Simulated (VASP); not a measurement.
All values below come from PBE GGA, VASP's PBE PAW potentials (set 64) (plane waves; VASP).

VASP ran on this input.

File KPOINTS:
```
Automatic mesh
0
Gamma
 4 4 4
0 0 0
```

POSCAR:
```
GaN
1
    0.0000000000     2.2600000000     2.2600000000
    2.2600000000     0.0000000000     2.2600000000
    2.2600000000     2.2600000000     0.0000000000
Ga N
1 1
Direct
  0.0000000000   0.0000000000   0.0000000000
  0.2500000000   0.2500000000   0.2500000000
```

**INCAR**
```
! general
SYSTEM  = GaN
PREC    = Normal
ENCUT   = 500
LREAL   = .False.
LASPH   = .True.
NBANDS  = 64

! electronic loop
EDIFF   = 1E-8
NELM    = 1   ! most electronic steps
ALGO    = Exact

! smearing
ISMEAR  = 0
SIGMA   = 0.01

! functional
GGA     = PE

! output
LWAVE   = .True.
LCHARG  = .False.

! other
LOPTICS = .True.
```

POTCAR, in this order: Ga_d_GW N_GW_new (PBE.64 set). Program: vasp_std. Read from the step before: WAVECAR.

Output of the run:

**OSZICAR**
```
       N       E                     dE             d eps       ncg     rms          rms(c)
DIA:   1    -0.120802622003E+02   -0.12080E+02    0.00000E+00     0   0.000E+00
   1 F= -.12080262E+02 E0= -.12080262E+02  d E =0.000000E+00
 imaginary and real dielectric function
```

### OUTCAR
```


 plasma frequency squared (from intraband transitions) (eV^2)
  --------------------------------------------------------------------------------------
       0.000       0.000       0.000
       0.000       0.000       0.000
       0.000       0.000       0.000

 plasma frequency squared (from interband transitions, int dw w eps(2)(w)) (eV^2)
  --------------------------------------------------------------------------------------
     741.939       0.000       0.000       0.000       0.000       0.000
       0.000      -0.000     741.939       0.000      -0.000       0.000
       0.000      -0.000      -0.000      -0.000     741.939       0.000
```
(Selected blocks of OUTCAR.)

**OUTCAR**
```
 val. band max:        5.6858658978   @ k =   0.0000   0.0000   0.0000

 cond. band min:       7.3380157804   @ k =   0.0000   0.0000   0.0000



 k-point     1 :       0.0000    0.0000    0.0000
  band No.  band energies     occupation
      1     -10.1832      2.00000
      2      -7.8425      2.00000
      3      -7.8425      2.00000
      4      -7.8425      2.00000
      5      -7.5370      2.00000
      6      -7.5369      2.00000
      7       5.6857      2.00000
      8       5.6859      2.00000
      9       5.6859      2.00000
     10       7.3380      0.00000
     11      15.8857      0.00000
     12      15.8857      0.00000
     13      15.8857      0.00000
     14      23.1581      0.00000
     15      24.3703      0.00000
     16      24.3703      0.00000
     17      24.3703      0.00000
     18      25.2829      0.00000
     19      25.2829      0.00000
     20      28.2378      0.00000
     21      38.2758      0.00000
     22      38.2759      0.00000
     23      38.2759      0.00000
     24      50.7288      0.00000
     25      50.7288      0.00000
     26      50.7288      0.00000
     27      51.6323      0.00000
     28      51.6323      0.00000
     29      51.6323      0.00000
     30      52.8439      0.00000
     31      52.8439      0.00000
     32      59.2057      0.00000
     33      63.7219      0.00000
     34      63.7219      0.00000
     35      63.7219      0.00000
     36      68.7111      0.00000
     37      69.8967      0.00000
     38      69.8967      0.00000
     39      69.8967      0.00000
     40      71.2876      0.00000
     41      71.2876      0.00000
     42      73.7920      0.00000
     43      73.7921      0.00000
     44      73.7921      0.00000
     45      74.9408      0.00000
     46      74.9408      0.00000
     47      74.9408      0.00000
     48      75.4691      0.00000
     49      75.4691      0.00000
     50      75.4691      0.00000
     51      77.1386      0.00000
     52      77.1386      0.00000
...
```

This step diagonalises once, at the density of the orbitals read from WAVECAR, and doesn't iterate to self-consistency. Its total energy and bands are thus only as good as the convergence of the step before.

The compound is GaN in the zinc blende structure, a metastable form; wurtzite is the usual one. The cell was not relaxed at this level. The k-mesh is coarse (spacing up to 0.60 per Å, 2π included), so the numbers may not be converged in it.
